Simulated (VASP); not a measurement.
All values below come from r2SCAN meta-GGA, VASP's PBE PAW potentials (set 64) (plane waves; VASP).

Input for VASP

File POSCAR:
```
TiSi
1
    0.0000000000     2.5450285772     2.5450285772
    2.5450285772     0.0000000000     2.5450285772
    2.5450285772     2.5450285772     0.0000000000
Si Ti
1 1
Direct
  0.0000000000   0.0000000000   0.0000000000
  0.5000000000   0.5000000000   0.5000000000
```

### INCAR
```
! general
SYSTEM =TiSi
PREC   =Accurate
ENCUT  =400
LREAL  =F   ! projection in real space or not
LASPH  =T   ! aspherical one-centre terms

! electronic loop
EDIFF  =1E-6
NELM   =100   ! most electronic steps
ALGO   =Normal   ! blocked Davidson
LMAXMIX=4
LMIXTAU=T

! smearing
ISMEAR =1
SIGMA  =0.1   ! width (eV)

! functional
METAGGA=R2SCAN

! ions
IBRION =2   ! conjugate gradients
NSW    =60
ISIF   =3
EDIFFG =-0.01   ! ionic stop

! output
LWAVE  =F
LCHARG =F
```

### KPOINTS
```
K-points
0
Gamma
  11 11 11
```

POTCAR, in this order: Si Ti_sv (PBE.64 set). Program: vasp_std.

Estimate the energy per atom (σ→0) and band gap (on the k-mesh).

The energy per atom (σ→0) is -11.327 eV/atom. The band gap (on the k-mesh) comes out as none (metal, semimetal or under 0.01 eV).

File OSZICAR:
```
...
DAV:   5    -0.226530676264E+02   -0.38297E-04   -0.15454E-05  1692   0.314E-02    0.818E-03
DAV:   6    -0.226530340487E+02    0.33578E-04   -0.44036E-06  1360   0.242E-02    0.361E-03
DAV:   7    -0.226530670057E+02   -0.32957E-04   -0.70048E-06  1752   0.258E-02    0.212E-03
DAV:   8    -0.226530641391E+02    0.28666E-05   -0.56867E-07   752   0.897E-03    0.161E-03
DAV:   9    -0.226530627970E+02    0.13421E-05   -0.14329E-07   680   0.420E-03    0.118E-03
DAV:  10    -0.226530578597E+02    0.49373E-05   -0.46762E-08   684   0.364E-03    0.277E-04
DAV:  11    -0.226530569751E+02    0.88466E-06   -0.24564E-08   676   0.212E-03
   2 F= -.22653057E+02 E0= -.22653206E+02  d E =-.653159E-05
```

The structure was generated: TiSi was put into the rocksalt type (Fm-3m), which need not be its known phase. This run relaxes it. Symmetry was kept, so distortions that lower it aren't found. The start is the result of an earlier pass.
